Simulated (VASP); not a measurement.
Computed with PBE GGA, VASP's PBE PAW potentials (set 64) (plane waves; VASP 6.6.1).

The input files of a VASP run:

File POSCAR:
```
Nd
1
    3.7401150000     0.0000000000     0.0000000000
   -1.8700570000     3.2390330000     0.0000000000
    0.0000000000     0.0000000000    11.9955800000
Nd
4
Direct
  0.0000000000   0.0000000000   0.0000000000
  0.0000000000   0.0000000000   0.5000000000
  0.3333330000   0.6666670000   0.2500000000
  0.6666670000   0.3333330000   0.7500000000
```

INCAR:
```
! general
SYSTEM  = Nd
PREC    = Accurate
ENCUT   = 180
LREAL   = F
LASPH   = T

! electronic loop
EDIFF   = 1E-6
NELM    = 100
ALGO    = Normal
LMAXMIX = 6

! smearing
ISMEAR  = 0
SIGMA   = 0.2

! functional
GGA     = PE

! spin
ISPIN   = 2

! ions
ISIF    = 2

! output
LWAVE   = F
LCHARG  = F
LORBIT  = 11
```

KPOINTS:
```
kpoints
0
gamma
10 10 3
0 0 0
```

POTCAR, in this order: Nd (PBE.64 set). Program: vasp_std. The INCAR's line for the spin-polarised start is left out here.

Output

### OSZICAR
```
...
DAV:  12     0.484144522166E+02   -0.53546E-01   -0.16585E-01  6936   0.103E+00    0.124E+01
DAV:  13     0.480192081574E+02   -0.39524E+00   -0.35881E+00  6522   0.517E+00    0.733E+00
DAV:  14     0.480879271758E+02    0.68719E-01   -0.50868E-01  6624   0.212E+00    0.355E+00
DAV:  15     0.480628469404E+02   -0.25080E-01   -0.56713E-02  7281   0.693E-01    0.474E+00
DAV:  16     0.480450721184E+02   -0.17775E-01   -0.27910E-02  7328   0.445E-01    0.421E+00
DAV:  17     0.480351189363E+02   -0.99532E-02   -0.17693E-02  7008   0.413E-01    0.368E+00
DAV:  18     0.480196197747E+02   -0.15499E-01   -0.47746E-03  7393   0.188E-01    0.358E+00
DAV:  19     0.479872378896E+02   -0.32382E-01   -0.12679E-02  6800   0.362E-01    0.308E+00
DAV:  20     0.479655498666E+02   -0.21688E-01   -0.80638E-03  7161   0.269E-01    0.238E+00
DAV:  21     0.479402350663E+02   -0.25315E-01   -0.28885E-02  6650   0.539E-01    0.834E-01
DAV:  22     0.479308301264E+02   -0.94049E-02   -0.13595E-02  6792   0.327E-01    0.539E-01
DAV:  23     0.479297339965E+02   -0.10961E-02   -0.39473E-03  6664   0.187E-01    0.289E-01
DAV:  24     0.479289107100E+02   -0.82329E-03   -0.15766E-03  6777   0.935E-02    0.250E-01
DAV:  25     0.479286706289E+02   -0.24008E-03   -0.90853E-04  6561   0.445E-02    0.206E-01
DAV:  26     0.479287523952E+02    0.81766E-04   -0.90047E-04  6776   0.579E-02    0.717E-02
DAV:  27     0.479285423213E+02   -0.21007E-03   -0.41907E-04  6683   0.237E-02    0.673E-02
DAV:  28     0.479284509554E+02   -0.91366E-04   -0.29274E-04  6362   0.158E-02    0.311E-02
DAV:  29     0.479284460574E+02   -0.48980E-05   -0.21512E-04  4545   0.756E-03    0.214E-02
DAV:  30     0.479284351456E+02   -0.10912E-04   -0.16060E-04  3737   0.416E-03    0.179E-02
DAV:  31     0.479284207641E+02   -0.14381E-04   -0.13023E-04  3334   0.362E-03    0.158E-02
DAV:  32     0.479284105297E+02   -0.10234E-04   -0.10959E-04  3628   0.306E-03    0.131E-02
DAV:  33     0.479283902916E+02   -0.20238E-04   -0.95647E-05  4083   0.484E-03    0.453E-03
DAV:  34     0.479283882154E+02   -0.20762E-05   -0.75091E-05  3227   0.297E-03    0.359E-03
DAV:  35     0.479283834317E+02   -0.47837E-05   -0.61882E-05  3192   0.189E-03    0.305E-03
DAV:  36     0.479283788098E+02   -0.46219E-05   -0.52716E-05  3192   0.173E-03    0.311E-03
DAV:  37     0.479283740233E+02   -0.47865E-05   -0.44367E-05  3192   0.131E-03    0.186E-03
DAV:  38     0.479283701230E+02   -0.39003E-05   -0.37590E-05  3171   0.116E-03    0.224E-03
DAV:  39     0.479283662395E+02   -0.38835E-05   -0.34640E-05  3171   0.933E-04    0.179E-03
DAV:  40     0.479283630955E+02   -0.31440E-05   -0.28804E-05  3171   0.835E-04    0.230E-03
DAV:  41     0.479283597379E+02   -0.33575E-05   -0.24815E-05  3171   0.739E-04    0.306E-03
DAV:  42     0.479283566931E+02   -0.30448E-05   -0.28516E-05  3171   0.901E-04    0.244E-03
DAV:  43     0.479283549542E+02   -0.17389E-05   -0.24633E-05  3171   0.718E-04    0.185E-03
DAV:  44     0.479283533844E+02   -0.15698E-05   -0.19710E-05  3150   0.667E-04    0.169E-03
DAV:  45     0.479283513104E+02   -0.20740E-05   -0.19524E-05  3150   0.524E-04    0.156E-03
DAV:  46     0.479283495432E+02   -0.17671E-05   -0.19697E-05  3150   0.597E-04    0.140E-03
DAV:  47     0.479283474466E+02   -0.20967E-05   -0.17060E-05  3129   0.459E-04    0.154E-03
DAV:  48     0.479283457223E+02   -0.17242E-05   -0.15486E-05  3129   0.405E-04    0.169E-03
DAV:  49     0.479283442797E+02   -0.14427E-05   -0.17546E-05  3129   0.423E-04    0.138E-03
DAV:  50     0.479283419862E+02   -0.22935E-05   -0.17284E-05  3129   0.440E-04    0.177E-03
DAV:  51     0.479283406259E+02   -0.13604E-05   -0.18436E-05  3129   0.426E-04    0.136E-03
DAV:  52     0.479283385714E+02   -0.20545E-05   -0.18316E-05  3108   0.394E-04    0.154E-03
DAV:  53     0.479283364740E+02   -0.20974E-05   -0.19352E-05  3066   0.290E-04    0.158E-03
DAV:  54     0.479283343636E+02   -0.21104E-05   -0.20745E-05  3045   0.325E-04    0.178E-03
DAV:  55     0.479283320327E+02   -0.23309E-05   -0.22991E-05  3045   0.280E-04    0.185E-03
DAV:  56     0.479283296195E+02   -0.24131E-05   -0.25372E-05  3045   0.317E-04    0.212E-03
DAV:  57     0.479283267552E+02   -0.28644E-05   -0.27151E-05  3003   0.263E-04    0.226E-03
DAV:  58     0.479283237916E+02   -0.29635E-05   -0.29714E-05  2968   0.307E-04    0.260E-03
DAV:  59     0.479283204020E+02   -0.33896E-05   -0.33315E-05  2961   0.250E-04    0.281E-03
DAV:  60     0.479283167830E+02   -0.36190E-05   -0.37180E-05  2954   0.309E-04    0.318E-03
DAV:  61     0.479283126076E+02   -0.41754E-05   -0.43607E-05  2940   0.284E-04    0.345E-03
DAV:  62     0.479283077667E+02   -0.48409E-05   -0.48447E-05  2940   0.352E-04    0.390E-03
DAV:  63     0.479283024402E+02   -0.53265E-05   -0.53299E-05  2940   0.270E-04    0.435E-03
DAV:  64     0.479282965451E+02   -0.58951E-05   -0.60532E-05  2940   0.365E-04    0.495E-03
DAV:  65     0.479282899009E+02   -0.66442E-05   -0.67339E-05  2919   0.296E-04    0.551E-03
DAV:  66     0.479282826316E+02   -0.72694E-05   -0.76220E-05  2919   0.401E-04    0.610E-03
DAV:  67     0.479282742828E+02   -0.83487E-05   -0.84493E-05  2898   0.335E-04    0.695E-03
DAV:  68     0.479282653130E+02   -0.89698E-05   -0.93447E-05  2877   0.431E-04    0.779E-03
DAV:  69     0.479282551491E+02   -0.10164E-04   -0.10290E-04  2877   0.362E-04    0.888E-03
DAV:  70     0.479282443070E+02   -0.10842E-04   -0.11291E-04  2877   0.475E-04    0.990E-03
DAV:  71     0.479282321558E+02   -0.12151E-04   -0.12418E-04  2877   0.407E-04    0.112E-02
DAV:  72     0.479282192506E+02   -0.12905E-04   -0.13408E-04  2877   0.537E-04    0.124E-02
DAV:  73     0.479282052839E+02   -0.13967E-04   -0.14206E-04  2877   0.432E-04    0.140E-02
DAV:  74     0.479281907700E+02   -0.14514E-04   -0.15127E-04  2877   0.572E-04    0.154E-02
DAV:  75     0.479281751939E+02   -0.15576E-04   -0.15882E-04  2877   0.466E-04    0.172E-02
DAV:  76     0.479281591959E+02   -0.15998E-04   -0.16610E-04  2877   0.611E-04    0.188E-02
DAV:  77     0.479281425259E+02   -0.16670E-04   -0.17058E-04  2863   0.497E-04    0.207E-02
DAV:  78     0.479281258380E+02   -0.16688E-04   -0.17468E-04  2856   0.638E-04    0.224E-02
DAV:  79     0.479281086958E+02   -0.17142E-04   -0.17577E-04  2835   0.519E-04    0.244E-02
DAV:  80     0.479280918780E+02   -0.16818E-04   -0.17631E-04  2814   0.653E-04    0.260E-02
DAV:  81     0.479280739247E+02   -0.17953E-04   -0.17485E-04  2814   0.749E-04    0.287E-02
DAV:  82     0.479280576966E+02   -0.16228E-04   -0.17148E-04  2814   0.722E-04    0.303E-02
DAV:  83     0.479280416017E+02   -0.16095E-04   -0.16553E-04  2814   0.548E-04    0.323E-02
DAV:  84     0.479280264467E+02   -0.15155E-04   -0.16006E-04  2793   0.659E-04    0.337E-02
DAV:  85     0.479280117368E+02   -0.14710E-04   -0.15229E-04  2793   0.517E-04    0.355E-02
DAV:  86     0.479279979960E+02   -0.13741E-04   -0.14497E-04  2751   0.635E-04    0.369E-02
DAV:  87     0.479279848886E+02   -0.13107E-04   -0.13659E-04  2751   0.519E-04    0.386E-02
DAV:  88     0.479279727681E+02   -0.12120E-04   -0.12787E-04  2730   0.593E-04    0.399E-02
DAV:  89     0.479279614671E+02   -0.11301E-04   -0.11866E-04  2730   0.472E-04    0.412E-02
DAV:  90     0.479279509939E+02   -0.10473E-04   -0.10983E-04  2688   0.555E-04    0.423E-02
DAV:  91     0.479279420923E+02   -0.89016E-05   -0.10211E-04  2667   0.691E-04    0.427E-02
DAV:  92     0.479279329909E+02   -0.91014E-05   -0.93874E-05  2667   0.578E-04    0.435E-02
DAV:  93     0.479279248289E+02   -0.81621E-05   -0.84349E-05  2667   0.433E-04    0.445E-02
DAV:  94     0.479279175022E+02   -0.73267E-05   -0.76852E-05  2667   0.483E-04    0.454E-02
DAV:  95     0.479279103274E+02   -0.71748E-05   -0.73037E-05  2667   0.457E-04    0.466E-02
DAV:  96     0.479279043244E+02   -0.60031E-05   -0.66980E-05  2667   0.534E-04    0.472E-02
DAV:  97     0.479278988867E+02   -0.54376E-05   -0.57591E-05  2646   0.393E-04    0.480E-02
DAV:  98     0.479278940321E+02   -0.48546E-05   -0.51725E-05  2639   0.426E-04    0.485E-02
DAV:  99     0.479278896482E+02   -0.43839E-05   -0.46538E-05  2625   0.329E-04    0.490E-02
DAV: 100     0.479278857630E+02   -0.38852E-05   -0.41548E-05  2625   0.371E-04
   1 F= 0.47927886E+02 E0= 0.48092017E+02  d E =-.328262E+00  mag=    12.1656
```

OUTCAR:
```
------------------------ aborting loop EDIFF was not reached (unconverged)  ----------------------------
  FORCE on cell =-STRESS in cart. coord.  units (eV):
  Direction    XX          YY          ZZ          XY          YZ          ZX
  --------------------------------------------------------------------------------------
  Total     -458.2310125   -458.2305589   -470.0050749     -0.0000707      0.0000000      0.0000000
  in kB    -5052.1179416  -5052.1129408  -5181.9300898     -0.0007799      0.0000000      0.0000000
  external PRESSURE =   -5095.3869907 kB  Pullay stress =       0.0000000 kB
  volume of cell :      145.32
      direct lattice vectors                 reciprocal lattice vectors
     3.740115000  0.000000000  0.000000000     0.267371458  0.154367018  0.000000000
    -1.870057000  3.239033000  0.000000000     0.000000000  0.308734119  0.000000000
     0.000000000  0.000000000 11.995580000     0.000000000  0.000000000  0.083364039
 POSITION                                       TOTAL-FORCE (eV/Angst)
 -----------------------------------------------------------------------------------
      0.00000      0.00000      0.00000         0.000000     -0.000000      0.000000
      0.00000      0.00000      5.99779         0.000000     -0.000000      0.000000
     -0.00000      2.15936      2.99890        -0.000000     -0.000000     -0.000000
      1.87006      1.07968      8.99668         0.000000      0.000000      0.000000
 -----------------------------------------------------------------------------------
    total drift:                                0.000000     -0.000000      0.000000
  FREE ENERGIE OF THE ION-ELECTRON SYSTEM (eV)
  ---------------------------------------------------
  free  energy   TOTEN  =        47.9278857630 eV

  energy  without entropy=       48.2561482332  energy(sigma->0) =       48.09201700

 total charge

# of ion       s       p       d       f       tot
--------------------------------------------------
    1        1.956   6.697   0.728   3.126  12.507
    2        1.956   6.697   0.728   3.126  12.507
    3        1.956   6.704   0.725   3.132  12.517
    4        1.956   6.704   0.725   3.132  12.517
--------------------------------------------------
tot          7.823  26.802   2.906  12.517  50.049

 magnetization (x)

# of ion       s       p       d       f       tot
--------------------------------------------------
    1        0.006   0.031   0.166   2.688   2.891
    2        0.006   0.031   0.166   2.688   2.891
    3        0.005   0.034   0.174   2.682   2.896
    4        0.005   0.034   0.174   2.682   2.896
--------------------------------------------------
tot          0.022   0.130   0.681  10.741  11.574
```
(Selected blocks of OUTCAR.)

stdout:
```
...
 -----------------------------------------------------------------------------
|                                                                             |
|           W    W    AA    RRRRR   N    N  II  N    N   GGGG   !!!           |
|           W    W   A  A   R    R  NN   N  II  NN   N  G    G  !!!           |
|           W    W  A    A  R    R  N N  N  II  N N  N  G       !!!           |
|           W WW W  AAAAAA  RRRRR   N  N N  II  N  N N  G  GGG   !            |
|           WW  WW  A    A  R   R   N   NN  II  N   NN  G    G                |
|           W    W  A    A  R    R  N    N  II  N    N   GGGG   !!!           |
|                                                                             |
|     The electronic self-consistency was not achieved in the given           |
|     number of steps (NELM). The forces and other quantities evaluated       |
|     might not be reliable so examine the results carefully. If you find     |
|     spurious results, we suggest increasing NELM, if you were close to      |
|     convergence or switching to a different ALGO or adjusting the           |
|     density mixing parameters otherwise.                                    |
|                                                                             |
 -----------------------------------------------------------------------------

 -----------------------------------------------------------------------------
|                                                                             |
|           W    W    AA    RRRRR   N    N  II  N    N   GGGG   !!!           |
|           W    W   A  A   R    R  NN   N  II  NN   N  G    G  !!!           |
|           W    W  A    A  R    R  N N  N  II  N N  N  G       !!!           |
|           W WW W  AAAAAA  RRRRR   N  N N  II  N  N N  G  GGG   !            |
|           WW  WW  A    A  R   R   N   NN  II  N   NN  G    G                |
|           W    W  A    A  R    R  N    N  II  N    N   GGGG   !!!           |
|                                                                             |
|     Your highest band is occupied at some k-points! Unless you are          |
|     performing a calculation for an insulator or semiconductor, without     |
|     unoccupied bands, you have included TOO FEW BANDS!! Please increase     |
|     the parameter NBANDS in file INCAR to ensure that the highest band      |
|     is unoccupied at all k-points. It is always recommended to include      |
|     a few unoccupied bands to accelerate the convergence of                 |
|     molecular-dynamics runs (even for insulators or semiconductors),        |
|     since the presence of unoccupied bands improves wavefunction            |
|     prediction and helps to suppress 'band-crossings'.                      |
|                                                                             |
 -----------------------------------------------------------------------------

   1 F= 0.47927886E+02 E0= 0.48092017E+02  d E =-.328262E+00  mag=    12.1656
```

Convergence was not reached.

The cut-off of 180 eV is far too low for this potential. The positive total energy and the huge negative pressure are artefacts of the small basis, not properties of Nd, and the moments aren't to be relied on either. The stress carries a large Pulay error, which pulls relaxed volumes low. The run has a ferromagnetic start.

The structure comes from a computed database's Nd entry; how it stands against other phases isn't given here. The cell was not relaxed at this level, and its lattice was scaled by 1.015, which makes its volume 4.6 % larger than the base run's. The run is one of a series of settings (ENCUT = 180 against the base run), some of them coarse on purpose. VASP warned that the highest band is occupied, so more bands are needed.
